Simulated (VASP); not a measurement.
Level of theory: revPBE GGA, VASP's PBE PAW potentials (set 64) (plane waves; VASP).

A VASP calculation is set up with these files.

KPOINTS:
```
k-points along high-symmetry lines
10
Line-mode
Reciprocal
  0.000000   0.000000   0.000000 ! GAMMA
 -0.000000   0.500000   0.000000 ! M

 -0.000000   0.500000   0.000000 ! M
 -0.333333   0.666667   0.000000 ! K

 -0.333333   0.666667   0.000000 ! K
  0.000000   0.000000   0.000000 ! GAMMA

  0.000000   0.000000   0.000000 ! GAMMA
  0.000000   0.000000   0.500000 ! A

  0.000000   0.000000   0.500000 ! A
 -0.000000   0.500000   0.500000 ! L

 -0.000000   0.500000   0.500000 ! L
 -0.333333   0.666667   0.500000 ! H

 -0.333333   0.666667   0.500000 ! H
  0.000000   0.000000   0.500000 ! A

 -0.000000   0.500000   0.500000 ! L
 -0.000000   0.500000   0.000000 ! M

 -0.333333   0.666667   0.500000 ! H
 -0.333333   0.666667   0.000000 ! K
```

File POSCAR:
```
Ho
3.6435450
  0.5000000080  -0.8660254334   0.0000000000
  0.5000000080   0.8660254334   0.0000000000
  0.0000000000   0.0000000000   1.5444963836
Ho
2
Cartesian
  0.5000000080   0.2886757218   0.3861240959
  0.5000000080  -0.2886757218   1.1583722877
```

### INCAR
```
! general
SYSTEM =Ho
PREC   =Accurate
ENCUT  =520
LREAL  =.FALSE.
LASPH  =.TRUE.
ICHARG =11

! electronic loop
EDIFF  =1E-7
NELM   =100
ALGO   =Normal
LMAXMIX=6

! smearing
ISMEAR =0
SIGMA  =0.05

! functional
GGA    =RE

! output
LWAVE  =.FALSE.
LCHARG =.FALSE.
LORBIT =11
```

POTCAR, in this order: Ho_3 (PBE.64 set). Program: vasp_std. Read from the step before: CHGCAR.

The run wrote:

**OSZICAR**
```
       N       E                     dE             d eps       ncg     rms          rms(c)
DAV:   1     0.930385119243E+02    0.93039E+02   -0.82338E+03  2564   0.128E+03
DAV:   2    -0.314765449586E+01   -0.96186E+02   -0.94390E+02  3330   0.569E+02
DAV:   3    -0.850148072181E+01   -0.53538E+01   -0.50663E+01  3884   0.977E+01
DAV:   4    -0.874456365796E+01   -0.24308E+00   -0.23729E+00  4034   0.133E+01
DAV:   5    -0.875036652248E+01   -0.58029E-02   -0.56939E-02  3983   0.240E+00
DAV:   6    -0.875053761758E+01   -0.17110E-03   -0.17016E-03  4073   0.297E-01
DAV:   7    -0.875054412936E+01   -0.65118E-05   -0.65067E-05  3994   0.566E-02
DAV:   8    -0.875054444156E+01   -0.31220E-06   -0.31220E-06  3505   0.850E-03
DAV:   9    -0.875054445759E+01   -0.16038E-07   -0.15752E-07  2490   0.240E-03
   1 F= -.87505445E+01 E0= -.87480691E+01  d E =-.495077E-02
```

File OUTCAR:
```
 val. band max:        2.9126601381   @ k =   0.0000   0.5000   0.4444

 cond. band min:       2.9858506819   @ k =   0.0000   0.5000   0.3889



 k-point     1 :       0.0000    0.0000    0.0000
  band No.  band energies     occupation
      1     -21.5091      2.00000
      2     -21.0409      2.00000
      3     -21.0409      2.00000
      4     -20.9428      2.00000
      5     -20.9428      2.00000
      6     -20.8943      2.00000
      7      -2.3224      2.00000
      8       0.7932      2.00000
      9       3.9653      0.00000
     10       4.7439      0.00000
     11       4.7440      0.00000
     12       5.2508      0.00000
     13       5.4512      0.00000

 k-point     2 :       0.0000    0.0556    0.0000
  band No.  band energies     occupation
      1     -21.5036      2.00000
      2     -21.0514      2.00000
      3     -21.0446      2.00000
      4     -20.9541      2.00000
      5     -20.9441      2.00000
      6     -20.8972      2.00000
      7      -2.2526      2.00000
      8       0.8611      2.00000
      9       3.8885      0.00000
     10       4.5442      0.00000
     11       4.8104      0.00000
     12       5.3570      0.00000
     13       5.4788      0.00000

 k-point     3 :       0.0000    0.1111    0.0000
  band No.  band energies     occupation
      1     -21.4874      2.00000
      2     -21.0817      2.00000
      3     -21.0553      2.00000
      4     -20.9862      2.00000
      5     -20.9479      2.00000
      6     -20.9056      2.00000
      7      -2.0471      2.00000
      8       1.0565      2.00000
      9       3.6764      0.00000
     10       4.1724      0.00000
     11       5.0093      0.00000
     12       5.1418      0.00000
     13       5.6064      0.00000

 k-point     4 :       0.0000    0.1667    0.0000
  band No.  band energies     occupation
      1     -21.4615      2.00000
      2     -21.1282      2.00000
      3     -21.0712      2.00000
      4     -21.0345      2.00000
...
```

The 4f electrons are frozen in the core of the lanthanide potential, so 4f levels and their magnetism are missing, and the run is not spin-polarized. Ho is a metal here: bands cross the Fermi level, and the "val. band max" and "cond. band min" lines only give the nearest levels among the sampled k-points, not a band gap. The density is held fixed in this step, so its total energy and stress have no physical meaning.

The compound is Ho in the hcp structure. It was relaxed first.
